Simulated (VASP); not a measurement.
These are PBE GGA, VASP's PBE PAW potentials (set 64) (plane waves; VASP) values and carry that method's errors.

VASP ran on this input.

**POSCAR**
```
Ge(100) film of 11 layers, H-ended
1
    4.0729350000     0.0000000000     0.0000000000
    0.0000000000     4.0729350000     0.0000000000
    0.0000000000     0.0000000000    30.3220000000
Ge H
11 4
Direct
  0.0000000000   0.0000000000   0.2625490000
  0.5000000000   0.0000000000   0.3100390000
  0.5000000000   0.5000000000   0.3575290000
  0.0000000000   0.5000000000   0.4050190000
  0.0000000000   0.0000000000   0.4525100000
  0.5000000000   0.0000000000   0.5000000000
  0.5000000000   0.5000000000   0.5474900000
  0.0000000000   0.5000000000   0.5949810000
  0.0000000000   0.0000000000   0.6424710000
  0.5000000000   0.0000000000   0.6899610000
  0.5000000000   0.5000000000   0.7374510000
  0.0000000000   0.2968380000   0.2308550000
  0.0000000000  -0.2968380000   0.2308550000
  0.7968380000   0.5000000000   0.7691450000
  0.2031620000   0.5000000000   0.7691450000
```

INCAR:
```
# general
SYSTEM =Ge(100) film of 11 layers, H-ended
PREC   =Normal
ENCUT  =350
LREAL  =.FALSE.
LASPH  =.TRUE.
SYMPREC=1E-4

# electronic loop
EDIFF  =1E-5
NELM   =100
NELMIN =4
ALGO   =Normal
LMAXMIX=4

# smearing
ISMEAR =0
SIGMA  =0.05

# functional
GGA    =PE

# ions
IBRION =2
NSW    =60
ISIF   =2
EDIFFG =-0.03

# output
LWAVE  =.TRUE.
LCHARG =.FALSE.
```

### KPOINTS
```
K-points
0
G
8 8 1
0 0 0
```

POTCAR, in this order: Ge H (PBE.64 set). Program: vasp_std.

What VASP printed:

OUTCAR:
```
 ion  position               nearest neighbor table
   1  0.000  0.000  0.263-  12 1.54  13 1.54   2 2.49   2 2.49
   2  0.500  0.000  0.310-   3 2.49   3 2.49   1 2.49   1 2.49
   3  0.500  0.500  0.358-   2 2.49   2 2.49   4 2.49   4 2.49
   4  0.000  0.500  0.405-   3 2.49   3 2.49   5 2.49   5 2.49
   5  0.000  0.000  0.453-   6 2.49   6 2.49   4 2.49   4 2.49
   6  0.500  0.000  0.500-   5 2.49   7 2.49   7 2.49   5 2.49
   7  0.500  0.500  0.547-   6 2.49   6 2.49   8 2.49   8 2.49
   8  0.000  0.500  0.595-   9 2.49   9 2.49   7 2.49   7 2.49
   9  0.000  0.000  0.642-  10 2.49  10 2.49   8 2.49   8 2.49
  10  0.500  0.000  0.690-   9 2.49   9 2.49  11 2.49  11 2.49
  11  0.500  0.500  0.737-  14 1.54  15 1.54  10 2.49  10 2.49
  12  0.000  0.297  0.231-   1 1.54
  13  0.000  0.703  0.231-   1 1.54
  14  0.797  0.500  0.769-  11 1.54
  15  0.203  0.500  0.769-  11 1.54
  LATTYP: Found a simple tetragonal cell.
 ALAT       =     4.0729350000
 C/A-ratio  =     7.4447542129
 Subroutine PRICEL returns:
 Original cell was already a primitive cell.
 Subroutine GETGRP returns: Found  8 space group operations
The static configuration has the point symmetry C_2v.
 The point group associated with its full space group is D_2d.
The dynamic configuration has the point symmetry C_2v.
...
```

**OSZICAR**
```
       N       E                     dE             d eps       ncg     rms          rms(c)
DAV:   1     0.202975675920E+03    0.20298E+03   -0.12973E+04   960   0.825E+02
DAV:   2    -0.408295520299E+02   -0.24381E+03   -0.23412E+03  1368   0.165E+02
DAV:   3    -0.623311851151E+02   -0.21502E+02   -0.21240E+02  1176   0.552E+01
DAV:   4    -0.629782633603E+02   -0.64708E+00   -0.64370E+00  1312   0.103E+01
DAV:   5    -0.629959341953E+02   -0.17671E-01   -0.17657E-01  1216   0.157E+00    0.892E+00
DAV:   6    -0.620344277485E+02    0.96151E+00   -0.53454E-01  1272   0.427E+00    0.530E+00
DAV:   7    -0.616522908004E+02    0.38214E+00   -0.18975E+00  1104   0.565E+00    0.956E-01
DAV:   8    -0.616380763565E+02    0.14214E-01   -0.17849E-01  1152   0.213E+00    0.541E-01
DAV:   9    -0.616388898290E+02   -0.81347E-03   -0.53675E-02  1176   0.919E-01    0.212E-01
DAV:  10    -0.616395781516E+02   -0.68832E-03   -0.77301E-03  1168   0.419E-01    0.101E-01
DAV:  11    -0.616392863480E+02    0.29180E-03   -0.18814E-03  1160   0.189E-01    0.397E-02
DAV:  12    -0.616393772131E+02   -0.90865E-04   -0.63301E-04  1184   0.989E-02    0.284E-02
DAV:  13    -0.616398086032E+02   -0.43139E-03   -0.32652E-04  1048   0.679E-02    0.142E-02
DAV:  14    -0.616400912726E+02   -0.28267E-03   -0.67377E-05  1112   0.299E-02    0.791E-03
DAV:  15    -0.616401874009E+02   -0.96128E-04   -0.30470E-05   936   0.186E-02    0.487E-03
DAV:  16    -0.616402646986E+02   -0.77298E-04   -0.16448E-05   856   0.141E-02    0.279E-03
DAV:  17    -0.616404116478E+02   -0.14695E-03   -0.10177E-05   728   0.947E-03    0.252E-03
DAV:  18    -0.616404829658E+02   -0.71318E-04   -0.54109E-06   800   0.618E-03    0.937E-04
DAV:  19    -0.616405131351E+02   -0.30169E-04   -0.25839E-06   752   0.421E-03    0.769E-04
DAV:  20    -0.616405200687E+02   -0.69336E-05   -0.54895E-07   720   0.195E-03
   1 F= -.61640520E+02 E0= -.61640520E+02  d E =-.616405E+02
       N       E                     dE             d eps       ncg     rms          rms(c)
DAV:   1    -0.616449194824E+02   -0.44063E-02   -0.27104E-01  1144   0.229E+00    0.185E-01
DAV:   2    -0.616467698895E+02   -0.18504E-02   -0.21799E-02  1152   0.586E-01    0.927E-02
DAV:   3    -0.616467339740E+02    0.35916E-04   -0.40885E-04  1288   0.818E-02    0.543E-02
DAV:   4    -0.616467002072E+02    0.33767E-04   -0.97728E-05  1168   0.393E-02    0.818E-03
DAV:   5    -0.616466972086E+02    0.29986E-05   -0.85502E-06   744   0.146E-02
   2 F= -.61646697E+02 E0= -.61646697E+02  d E =-.617714E-02
       N       E                     dE             d eps       ncg     rms          rms(c)
DAV:   1    -0.616471447493E+02   -0.44454E-03   -0.13087E-02  1136   0.503E-01    0.407E-02
DAV:   2    -0.616472407121E+02   -0.95963E-04   -0.10267E-03  1160   0.127E-01    0.202E-02
DAV:   3    -0.616472462726E+02   -0.55605E-05   -0.17822E-05   864   0.176E-02    0.118E-02
DAV:   4    -0.616472542599E+02   -0.79872E-05   -0.59065E-06   736   0.981E-03
   3 F= -.61647254E+02 E0= -.61647254E+02  d E =-.673419E-02
       N       E                     dE             d eps       ncg     rms          rms(c)
DAV:   1    -0.616492708519E+02   -0.20246E-02   -0.36086E-02  1032   0.923E-01    0.504E-02
DAV:   2    -0.616493634551E+02   -0.92603E-04   -0.12659E-03  1216   0.140E-01    0.244E-02
DAV:   3    -0.616493587846E+02    0.46705E-05   -0.51354E-05  1176   0.366E-02    0.129E-02
DAV:   4    -0.616493579417E+02    0.84289E-06   -0.15565E-05   736   0.158E-02
   4 F= -.61649358E+02 E0= -.61649358E+02  d E =-.210368E-02
       N       E                     dE             d eps       ncg     rms          rms(c)
DAV:   1    -0.616510980855E+02   -0.17393E-02   -0.25281E-01  1040   0.244E+00    0.134E-01
DAV:   2    -0.616517508993E+02   -0.65281E-03   -0.89493E-03  1224   0.371E-01    0.650E-02
DAV:   3    -0.616517119332E+02    0.38966E-04   -0.35348E-04  1224   0.960E-02    0.345E-02
DAV:   4    -0.616517005600E+02    0.11373E-04   -0.11563E-04  1104   0.413E-02    0.113E-02
DAV:   5    -0.616517016585E+02   -0.10985E-05   -0.82327E-06   816   0.146E-02
   5 F= -.61651702E+02 E0= -.61651702E+02  d E =-.444740E-02
       N       E                     dE             d eps       ncg     rms          rms(c)
DAV:   1    -0.616528792685E+02   -0.11787E-02   -0.63110E-02  1000   0.122E+00    0.671E-02
DAV:   2    -0.616530645497E+02   -0.18528E-03   -0.24699E-03  1216   0.200E-01    0.312E-02
DAV:   3    -0.616530558821E+02    0.86677E-05   -0.90024E-05  1168   0.460E-02    0.163E-02
DAV:   4    -0.616530557509E+02    0.13111E-06   -0.23604E-05   760   0.204E-02
   6 F= -.61653056E+02 E0= -.61653056E+02  d E =-.135409E-02
       N       E                     dE             d eps       ncg     rms          rms(c)
DAV:   1    -0.616532154692E+02   -0.15959E-03   -0.23628E-02  1016   0.750E-01    0.423E-02
DAV:   2    -0.616532876942E+02   -0.72225E-04   -0.94738E-04  1216   0.123E-01    0.197E-02
DAV:   3    -0.616532848392E+02    0.28550E-05   -0.32194E-05   920   0.280E-02    0.103E-02
DAV:   4    -0.616532849033E+02   -0.64104E-07   -0.10421E-05   656   0.137E-02
   7 F= -.61653285E+02 E0= -.61653285E+02  d E =-.158324E-02
       N       E                     dE             d eps       ncg     rms          rms(c)
DAV:   1    -0.616534424878E+02   -0.15765E-03   -0.13260E-02  1048   0.537E-01    0.364E-02
DAV:   2    -0.616535126828E+02   -0.70195E-04   -0.88080E-04  1208   0.109E-01    0.139E-02
DAV:   3    -0.616535117790E+02    0.90381E-06   -0.19948E-05   928   0.208E-02    0.788E-03
DAV:   4    -0.616535118819E+02   -0.10284E-06   -0.69042E-06   632   0.111E-02
   8 F= -.61653512E+02 E0= -.61653512E+02  d E =-.226979E-03
```

OUTCAR:
```
------------------------ aborting loop because EDIFF is reached ----------------------------------------
  FORCE on cell =-STRESS in cart. coord.  units (eV):
  Direction    XX          YY          ZZ          XY          YZ          ZX
  --------------------------------------------------------------------------------------
  Total        2.3000795      2.3000795     -0.6781836      0.0000000      0.0000000      0.0000000
  in kB        7.3262312      7.3262312     -2.1601557      0.0000000      0.0000000      0.0000000
  external PRESSURE =       4.1641022 kB  Pullay stress =       0.0000000 kB
  volume of cell :      503.01
      direct lattice vectors                 reciprocal lattice vectors
     4.072935000  0.000000000  0.000000000     0.245523192  0.000000000  0.000000000
     0.000000000  4.072935000  0.000000000     0.000000000  0.245523192  0.000000000
     0.000000000  0.000000000 30.322000000     0.000000000  0.000000000  0.032979355
 POSITION                                       TOTAL-FORCE (eV/Angst)
 -----------------------------------------------------------------------------------
      0.00000      4.07294      7.97063         0.000000     -0.000000     -0.001637
      2.03647      4.07294      9.37896         0.000000     -0.000000      0.006064
      2.03647      2.03647     10.82113         0.000000     -0.000000     -0.002714
      0.00000      2.03647     12.26483         0.000000     -0.000000      0.008399
      0.00000      4.07294     13.71312         0.000000     -0.000000     -0.006685
      2.03647      4.07294     15.16100         0.000000     -0.000000      0.000000
      2.03647      2.03647     16.60888         0.000000     -0.000000      0.006685
      0.00000      2.03647     18.05717         0.000000     -0.000000     -0.008399
      0.00000      4.07294     19.50087         0.000000     -0.000000      0.002714
      2.03647      4.07294     20.94304         0.000000     -0.000000     -0.006064
      2.03647      2.03647     22.35137         0.000000     -0.000000      0.001637
      4.07294      1.22691      7.01919         0.000000     -0.004187      0.006301
      0.00000      2.84602      7.01919         0.000000      0.004187      0.006301
      3.26338      2.03647     23.30281        -0.004187     -0.000000     -0.006301
      0.80955      2.03647     23.30281         0.004187     -0.000000     -0.006301
 -----------------------------------------------------------------------------------
    total drift:                                0.000000      0.000000      0.000000
  FREE ENERGIE OF THE ION-ELECTRON SYSTEM (eV)
  ---------------------------------------------------
  free  energy   TOTEN  =       -61.6535118819 eV

  energy  without entropy=      -61.6535118817  energy(sigma->0) =      -61.65351188

 reached required accuracy - stopping structural energy minimisation
```
(Selected blocks of OUTCAR.)

### CONTCAR
```
Ge(100) film of 11 layers, H-ended
   1.00000000000000
     4.0729350000000002    0.0000000000000000    0.0000000000000000
     0.0000000000000000    4.0729350000000002    0.0000000000000000
     0.0000000000000000    0.0000000000000000   30.3219999999999992
  Ge              H
    11     4
Direct
     0.0000000000000000    1.0000000000000000    0.2628660874660167
     0.5000000000000000    1.0000000000000000    0.3093119937472377
     0.5000000000000000    0.5000000000000000    0.3568739669783091
     0.0000000000000000    0.5000000000000000    0.4044862972731226
     0.0000000000000000    1.0000000000000000    0.4522498288998086
     0.5000000000000000    1.0000000000000000    0.5000000000000000
     0.5000000000000000    0.5000000000000000    0.5477501711001911
     0.0000000000000000    0.5000000000000000    0.5955137027268778
     0.0000000000000000    1.0000000000000000    0.6431260330216908
     0.5000000000000000    1.0000000000000000    0.6906880062527623
     0.5000000000000000    0.5000000000000000    0.7371339125339834
     1.0000000000000000    0.3012358724066038    0.2314882075958481
     0.0000000000000000    0.6987641275933963    0.2314882075958481
     0.8012358724066037    0.5000000000000000    0.7685117924041519
     0.1987641275933963    0.5000000000000000    0.7685117924041519
```

File OUTCAR:
```
 val. band max:       -0.4425435859   @ k =   0.0000   0.0000   0.0000

 cond. band min:      -0.0407937023   @ k =   0.0000   0.0000   0.0000


 Fermi energy:        -0.2396592665

 k-point     1 :       0.0000    0.0000    0.0000
  band No.  band energies     occupation
      1     -12.4163      2.00000
      2     -12.1456      2.00000
      3     -11.6895      2.00000
      4     -11.0601      2.00000
      5     -10.2729      2.00000
      6      -9.3324      2.00000
      7      -8.2563      2.00000
      8      -7.0545      2.00000
      9      -5.7339      2.00000
     10      -4.3182      2.00000
     11      -3.1076      2.00000
     12      -3.1076      2.00000
     13      -2.8455      2.00000
     14      -2.8455      2.00000
     15      -2.8283      2.00000
     16      -2.4288      2.00000
     17      -2.4288      2.00000
     18      -1.8282      2.00000
     19      -1.8282      2.00000
     20      -1.2485      2.00000
     21      -1.1098      2.00000
     22      -1.1098      2.00000
     23      -0.4425      2.00000
     24      -0.4425      2.00000
     25      -0.0408      0.00000
     26       0.6071      0.00000
     27       0.6177      0.00000
     28       0.9854      0.00000
     29       1.0035      0.00000
     30       1.2733      0.00000
     31       1.5347      0.00000
     32       1.7812      0.00000

 k-point     2 :       0.1250    0.0000    0.0000
  band No.  band energies     occupation
      1     -12.2976      2.00000
      2     -12.0316      2.00000
      3     -11.5843      2.00000
      4     -10.9689      2.00000
      5     -10.2030      2.00000
      6      -9.2991      2.00000
      7      -8.2456      2.00000
      8      -7.1236      2.00000
      9      -5.9246      2.00000
     10      -4.7128      2.00000
     11      -3.6446      2.00000
     12      -3.4974      2.00000
     13      -3.1366      2.00000
     14      -3.0280      2.00000
     15      -2.8851      2.00000
     16      -2.7522      2.00000
...
```

The cell is a thin slab with vacuum, built from Ge (diamond).
